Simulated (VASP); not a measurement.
# TlAgI2 (P1) in VASP: single point with r2SCAN

Aim: the single point of TlAgI2 with r2SCAN.

Everything below comes from runs of VASP 6.6.1. Logs are shortened: lines on timing, memory, paths and dates and some standing lists are left out, and cuts for length are marked.

## (1) The cell of the first run

The typed cell holds 8 atoms: a = 7.105 Å, b = 7.103 Å, c = 7.111 Å, α = 107.27°, β = 107.38°, γ = 113.78°.

## (2) Single point, r2SCAN

POSCAR

```
TlAgI2
1.0
   -4.2094737994      4.2068883997      3.8820351229
    4.2103224833     -4.2037775073      3.8797000500
    4.2169458078      4.2112457547     -3.8786922832
I Tl Ag
4 2 2
Direct
    0.6954939169      0.1768447402      0.8647339412
    0.1952110897      0.3183284108      0.5059177722
    0.3371817018      0.8182718506      0.1470266054
    0.8376180772      0.6768146955      0.5060629506
    0.2660241279      0.2486248244      0.0067022257
    0.7668139317      0.7467458728      0.0053644088
    0.2667939815      0.7477084194      0.5052396177
    0.7659201735      0.2473331863      0.5064804784
```

INCAR.step1

```
SYSTEM = TlAgI2
PREC = Accurate
ENCUT = 550
ISMEAR = -1
SIGMA = 0.1
LREAL = .False.
LASPH = .True.
NELM = 120
NBANDS = 48
GGA = PE
ALGO = Normal
EDIFF = 1E-5
LWAVE = .True.
LCHARG = .False.
GGA_COMPAT = .False.
```

INCAR.step2

```
SYSTEM = TlAgI2
PREC = Accurate
ENCUT = 550
EDIFF = 1E-6
ISMEAR = -1
SIGMA = 0.1
LREAL = .False.
LASPH = .True.
NELM = 120
ALGO = Normal
ISIF = 2
LWAVE = .False.
LCHARG = .False.
METAGGA = R2SCAN
LMIXTAU = .True.
NBANDS = 48
ISTART = 1
GGA_COMPAT = .False.
```

KPOINTS

```
Automatic mesh
0
Gamma
  3 3 3
  0 0 0.5
```

Potentials or basis: VASP PAW PBE potentials, release 64 (I, Tl_d, Ag).

Started as:

```bash
$ cat potpaw_PBE.64/I/POTCAR potpaw_PBE.64/Tl_d/POTCAR potpaw_PBE.64/Ag/POTCAR > POTCAR
$ cp INCAR.step1 INCAR
$ mpirun -np 1 vasp_std > vasp.out
$ cp INCAR.step2 INCAR
$ mpirun -np 1 vasp_std > vasp.out
```

OUTCAR:

```text
SYSTEM = TlAgI2
   PREC = Accurate
   ENCUT = 550
   EDIFF = 1E-6
   ISMEAR = -1
   LREAL = .False.
   LASPH = .True.
   NELM = 120
   ISIF = 2
   METAGGA = R2SCAN
   ISTART = 1

 ion  position               nearest neighbor table
   1  0.695  0.177  0.865-   8 2.88   7 2.89   6 3.64   5 3.65   6 3.65   5 3.66
   2  0.195  0.318  0.506-   7 2.88   8 2.89   5 3.65   5 3.65   6 3.66   6 3.66
   3  0.337  0.818  0.147-   7 2.88   8 2.89   5 3.64   6 3.65   5 3.65   6 3.66
   4  0.838  0.677  0.506-   8 2.88   7 2.89   6 3.65   6 3.65   5 3.66   5 3.66
   5  0.266  0.249  0.007-   3 3.64   1 3.65   2 3.65   3 3.65   2 3.65   4 3.66   1 3.66   4 3.66
                             6 3.88   6 3.88
   6  0.767  0.747  0.005-   1 3.64   3 3.65   4 3.65   1 3.65   4 3.65   2 3.66   3 3.66   2 3.66
                             5 3.88   5 3.88
   7  0.267  0.748  0.505-   3 2.88   2 2.88   4 2.89   1 2.89
   8  0.766  0.247  0.506-   1 2.88   4 2.88   2 2.89   3 2.89

  LATTYP: Found a triclinic cell.
 ALAT       =     7.1153787254
 B/A-ratio  =     1.1843742949
 C/A-ratio  =     1.0908394538
 COS(alpha) =     0.0002292812
 COS(beta)  =     0.5460275545
 COS(gamma) =     0.5933615174

  Lattice vectors:

 A1 = (  -4.2177944917,  -4.2143566471,  -3.8830428897)
 A2 = (  -8.4272682911,  -0.0074682474,  -0.0010077668)
 A3 = (  -0.0008486839,  -0.0031108924,  -7.7617351729)

Analysis of symmetry for initial positions (statically):
=====================================================================
 Subroutine PRICEL returns:
 Original cell was already a primitive cell.

 Routine SETGRP: Setting up the symmetry group for a
 triclinic supercell.

 Subroutine GETGRP returns: Found  1 space group operations
 (whereof  1 operations were pure point group operations)
 out of a pool of  2 trial point group operations.

The static configuration has the point symmetry C_1 .

Analysis of symmetry for dynamics (positions and initial velocities):
=====================================================================
 Subroutine PRICEL returns:
 Original cell was already a primitive cell.

 Routine SETGRP: Setting up the symmetry group for a
 triclinic supercell.

 Subroutine GETGRP returns: Found  1 space group operations
 (whereof  1 operations were pure point group operations)
 out of a pool of  2 trial point group operations.

The dynamic configuration has the point symmetry C_1 .

 Subroutine INISYM returns: Found  1 space group operations
 (whereof  1 operations are pure point group operations),
 and found     1 'primitive' translations

----------------------------------------------------------------------------------------

                                     Primitive cell

  volume of cell :     275.3158

  direct lattice vectors                    reciprocal lattice vectors
    -4.209473799  4.206888400  3.882035123    -0.000120629  0.118740134  0.128789593
     4.210322483 -4.203777507  3.879700050     0.118647147 -0.000156468  0.128824260
     4.216945808  4.211245755 -3.878692283     0.118557242  0.118685961 -0.000060532

  length of vectors
     7.105475098  7.102860918  7.110659363     0.175174180  0.175136690  0.167756313

  position of ions in fractional coordinates (direct lattice)
     0.695493917  0.176844740  0.864733941
     0.195211090  0.318328411  0.505917772
     0.337181702  0.818271851  0.147026605
     0.837618077  0.676814695  0.506062951
     0.266024128  0.248624824  0.006702226
     0.766813932  0.746745873  0.005364409
     0.266793982  0.747708419  0.505239618
     0.765920173  0.247333186  0.506480478

  ion indices of the primitive-cell ions
   primitive index   ion index
                 1           1
                 2           2
                 3           3
                 4           4
                 5           5
                 6           6
                 7           7
                 8           8

----------------------------------------------------------------------------------------

 KPOINTS: Automatic mesh

Automatic generation of k-mesh.
 Grid dimensions read from file:
 generate k-points for:    3    3    3

 Generating k-lattice:

  Cartesian coordinates                     Fractional coordinates (reciprocal lattice)
    -0.000040210  0.039580045  0.042929864     0.333333333  0.000000000  0.000000000
     0.039549049 -0.000052156  0.042941420    -0.000000000  0.333333333  0.000000000
     0.039519081  0.039561987 -0.000020177     0.000000000  0.000000000  0.333333333

  Length of vectors
     0.058391393  0.058378897  0.055918771

  Shift w.r.t. Gamma in fractional coordinates (k-lattice)
     0.000000000  0.000000000  0.500000000

 Subroutine IBZKPT returns following result:
 ===========================================

 Found     14 irreducible k-points:

 Following reciprocal coordinates:
            Coordinates               Weight
  0.000000 -0.000000  0.166667      2.000000
  0.333333 -0.000000  0.166667      2.000000
 -0.333333  0.000000  0.166667      2.000000
  0.000000  0.333333  0.166667      2.000000
  0.333333  0.333333  0.166667      2.000000
 -0.333333  0.333333  0.166667      2.000000
  0.000000 -0.333333  0.166667      2.000000
  0.333333 -0.333333  0.166667      2.000000
 -0.333333 -0.333333  0.166667      2.000000
  0.000000 -0.000000  0.500000      1.000000
  0.333333 -0.000000  0.500000      2.000000
  0.000000  0.333333  0.500000      2.000000
  0.333333  0.333333  0.500000      2.000000
 -0.333333  0.333333  0.500000      2.000000
   k-points           NKPTS =     14   k-points in BZ     NKDIM =     14   number of bands    NBANDS=     48
   number of dos      NEDOS =    301   number of ions     NIONS =      8
   total plane-waves  NPLWV = 157464
   dimension x,y,z NGX =    54 NGY =   54 NGZ =   54
   dimension x,y,z NGXF=   108 NGYF=  108 NGZF=  108
   ions per type =               4   2   2
   NGX,Y,Z   is equivalent  to a cutoff of  12.63, 12.64, 12.63 a.u.
   NGXF,Y,Z  is equivalent  to a cutoff of  25.27, 25.28, 25.25 a.u.
 SYSTEM =  TlAgI2
   PREC   = accura    normal or accurate (medium, high low for compatibility)
   ISTART =      1    job   : 0-new  1-cont  2-samecut
   ICHARG =      0    charge: 1-file 2-atom 10-const
   ISPIN  =      1    spin polarized calculation?
   LNONCOLLINEAR =      F non collinear calculations
   LSORBIT =      F    spin-orbit coupling
   LASPH  =      T    aspherical Exc in radial PAW
   ENCUT  =  550.0 eV  40.42 Ry    6.36 a.u.  13.59 13.58 13.60*2*pi/ulx,y,z
   NELM   =    120;   NELMIN=  2; NELMDL=  0     # of ELM steps
   EDIFF  = 0.1E-05   stopping-criterion for ELM
   LREAL  =      F    real-space projection
   EDIFFG = 0.1E-04   stopping-criterion for IOM
   NSW    =      0    number of steps for IOM
   IBRION =     -1    ionic relax: 0-MD 1-quasi-New 2-CG
   NFREE  =      0    steps in history (QN), initial steepest desc. (CG)
   ISIF   =      2    stress and relaxation
   ISYM   =      2    0-nonsym 1-usesym 2-fastsym
   POTIM  = 0.5000    time-step for ionic-motion
   TEBEG  =    0.0;   TEEND  =   0.0 temperature during run
   PSTRESS=    0.0 pullay stress
   NELECT =      76.0000    total number of electrons
   NUPDOWN=      -1.0000    fix difference up-down
   EMIN   =  10.00;   EMAX   =-10.00  energy-range for DOS
   EFERMI =   0.00;   METHOD = LEGACY
   ISMEAR =    -1;   SIGMA  =   0.10  broadening in eV -4-tet -1-fermi 0-gaus
   EFERMI_NEDOS =   21; number of points for ismear=-14 and -15
   IALGO  =     38    algorithm
   IMIX   =      4    mixing-type and parameters
     AMIX     =   0.40;   BMIX     =  1.00
     AMIX_MAG =   1.60;   BMIX_MAG =  1.00
  volume/ion in A,a.u.               =      34.41       232.24
  Fermi-wavevector in a.u.,A,eV,Ry     =   1.065947  2.014348 15.459529  1.136243
  Thomas-Fermi vector in A             =   2.201515
   LORBIT       =      0    0 simple, 1 ext, 2 COOP (PROOUT), +10 PAW based schemes
   METAGGA = R2SCAN    functional components
   LHFCALC =     F    Hartree Fock is set to
   AEXX    =    0.0000 exact exchange contribution
   IVDW    =     0    specifies the selected vdW correction
   LEPSILON=     F    determine dielectric tensor
   LRPA    =     F    only Hartree local field effects (RPA)
 non-spin polarized calculation
  energy-cutoff  :      550.00
  volume of cell :      275.32
 maximum number of plane-waves:      8081
 NGX is ok and might be reduce to    54
   NGX = 27   NGY = 27   NGZ = 27

 number of electron      76.0000002 magnetization

 Free energy of the ion-electron system (eV)
  ---------------------------------------------------
  ext. energy  EPLUGINS =         0.00000000
  ---------------------------------------------------
  free energy    TOTEN  =      -251.56554274 eV

  energy without entropy =     -251.56551783  energy(sigma->0) =     -251.56553028

 E-fermi :   4.2481     XC(G=0):  -9.3092

 val. band max:        3.1065356717   @ k =  -0.3333   0.3333   0.1667
 cond. band min:       5.2052804982   @ k =  -0.3333   0.3333   0.5000
 fundamental gap:      2.0987448265
 Fermi energy:         4.2480646494

 k-point     1 :       0.0000   -0.0000    0.1667
  band No.  band energies     occupation
      1      -9.2616      2.00000
      2      -8.8736      2.00000
      3      -8.8103      2.00000
      4      -8.7685      2.00000
      5      -7.7526      2.00000
      6      -7.6239      2.00000
[... 40 lines left out ...]
     47       9.9122      0.00000
     48       9.9907      0.00000

 k-point     2 :       0.3333   -0.0000    0.1667
  band No.  band energies     occupation
      1      -9.0604      2.00000
      2      -8.9352      2.00000
      3      -8.8616      2.00000
      4      -8.7889      2.00000
      5      -7.7047      2.00000
      6      -7.6463      2.00000
[... 40 lines left out ...]
     47       9.3368      0.00000
     48       9.4256      0.00000

 k-point     3 :      -0.3333    0.0000    0.1667
  band No.  band energies     occupation
      1      -9.1761      2.00000
      2      -8.8683      2.00000
      3      -8.8223      2.00000
      4      -8.8138      2.00000
      5      -7.7053      2.00000
      6      -7.6257      2.00000
[... 40 lines left out ...]
     47       9.5188      0.00000
     48       9.6542      0.00000

 k-point     4 :       0.0000    0.3333    0.1667
  band No.  band energies     occupation
      1      -9.0606      2.00000
      2      -8.9349      2.00000
      3      -8.8610      2.00000
      4      -8.7888      2.00000
      5      -7.7047      2.00000
      6      -7.6464      2.00000
[... 448 lines left out ...]
     47       9.3486      0.00000
     48       9.4338      0.00000

 k-point    13 :       0.3333    0.3333    0.5000
  band No.  band energies     occupation
      1      -8.9946      2.00000
      2      -8.9319      2.00000
      3      -8.8869      2.00000
      4      -8.7904      2.00000
      5      -7.7042      2.00000
      6      -7.6567      2.00000
[... 40 lines left out ...]
     47       9.1312      0.00000
     48       9.6294      0.00000

 k-point    14 :      -0.3333    0.3333    0.5000
  band No.  band energies     occupation
      1      -8.9624      2.00000
      2      -8.9416      2.00000
      3      -8.8953      2.00000
      4      -8.7619      2.00000
      5      -7.7519      2.00000
      6      -7.6744      2.00000
[... 40 lines left out ...]
     47       9.2949      0.00000
     48       9.3337      0.00000

------------------------ aborting loop because EDIFF is reached ----------------------------------------

  FORCE on cell =-STRESS in cart. coord.  units (eV):
  Direction    XX          YY          ZZ          XY          YZ          ZX
  --------------------------------------------------------------------------------------
  -------------------------------------------------------------------------------------
  Total       -0.1220578     -0.0956612     -0.0563757     -0.0008679     -0.0255877     -0.0132573
  in kB       -0.7103054     -0.5566922     -0.3280737     -0.0050505     -0.1489054     -0.0771498
  external PRESSURE =      -0.5316904 kB  Pullay stress =       0.0000000 kB

 VOLUME and BASIS-vectors are now :
 -----------------------------------------------------------------------------
  energy-cutoff  :      550.00
  volume of cell :      275.32
      direct lattice vectors                 reciprocal lattice vectors
    -4.209473799  4.206888400  3.882035123    -0.000120629  0.118740134  0.128789593
     4.210322483 -4.203777507  3.879700050     0.118647147 -0.000156468  0.128824260
     4.216945808  4.211245755 -3.878692283     0.118557242  0.118685961 -0.000060532

 POSITION                                       TOTAL-FORCE (eV/Angst)
 -----------------------------------------------------------------------------------
      1.46345      5.82406      0.03200        -0.004880     -0.003185     -0.003221
      2.65196      1.61359      0.03054         0.005182     -0.004185      0.000825
      2.64583     -1.40218      3.91333         0.005164      0.004002      0.003185
      1.45772      2.80974      3.91464        -0.005181      0.003121     -0.000391
     -0.04477      0.10220      1.97131        -0.002480      0.000684      0.000426
     -0.06122      0.10934      5.85314         0.001604     -0.001030     -0.000723
      4.15560      0.10686      1.97692         0.003083      0.002267     -0.000185
     -0.04697      4.31532      1.96843        -0.002491     -0.001674      0.000086
 -----------------------------------------------------------------------------------
    total drift:                               -0.000034     -0.000110      0.000102

  FREE ENERGIE OF THE ION-ELECTRON SYSTEM (eV)
  ---------------------------------------------------
  free  energy   TOTEN  =      -251.5655427353 eV

  energy  without entropy=     -251.5655178279  energy(sigma->0) =     -251.56553028
```

Run time: 18 min. Hardware: 1 thread of Intel Xeon 8259CL, shared host; peak memory 0.55 GiB.

What came out:

- Free energy: -251.5655 eV
- Pressure: -0.1 GPa
- Largest force: 0.007 eV/Å
- Band gap on the k mesh: 2.10 eV (least direct gap 2.11 eV)

Forces on the atoms (eV/Å):
```
I   -0.005 -0.003 -0.003
I    0.005 -0.004  0.001
I    0.005  0.004  0.003
I   -0.005  0.003  0.000
Tl  -0.002  0.001  0.000
Tl   0.002 -0.001 -0.001
Ag   0.003  0.002  0.000
Ag  -0.002 -0.002  0.000
```

Caveat: the PAW data sets were made with another functional, which shifts forces and pressure a little; spin-orbit coupling is left out, which moves the levels of the heavy elements; a shifted mesh leaves out Γ, where band edges can lie. A k mesh can miss the band edges.
